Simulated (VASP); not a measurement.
OSZICAR of a VASP run on W7S14Sb16:

### OSZICAR
```
       N       E                     dE             d eps       ncg     rms          rms(c)
DAV:   1    -0.230008545737E+03   -0.23001E+03   -0.17411E-04  3920   0.441E-02    0.288E-02
DAV:   2    -0.230008529715E+03    0.16022E-04   -0.27589E-04  4104   0.662E-02    0.166E-02
DAV:   3    -0.230008519913E+03    0.98018E-05   -0.96438E-05  3568   0.350E-02    0.671E-03
DAV:   4    -0.230008517366E+03    0.25470E-05   -0.16903E-05  3000   0.132E-02    0.562E-03
DAV:   5    -0.230008517627E+03   -0.26104E-06   -0.22809E-06  2336   0.340E-03
   1 F= -.24422704E+03 E0= -.24422564E+03  d E =-.421260E-02
```

Question: Which electronic solver shows in the log?

Answer: It is blocked Davidson (ALGO = Normal, or the opening steps of other solvers). The INCAR had ALGO = Normal.

Question: Can the final energy be trusted as converged?

Answer: The run converged. It stopped with EDIFF = 1E-6, NELM = 100 (PBE GGA with D3 dispersion (Becke-Johnson damping), plane waves, VASP's PBE PAW potentials (set 64)). This holds for the electronic steps at fixed atoms: it is a single-point run, and the geometry is not fully relaxed (forces up to 0.17 eV/Å).

The cell is a stack of two materials on one in-plane lattice.
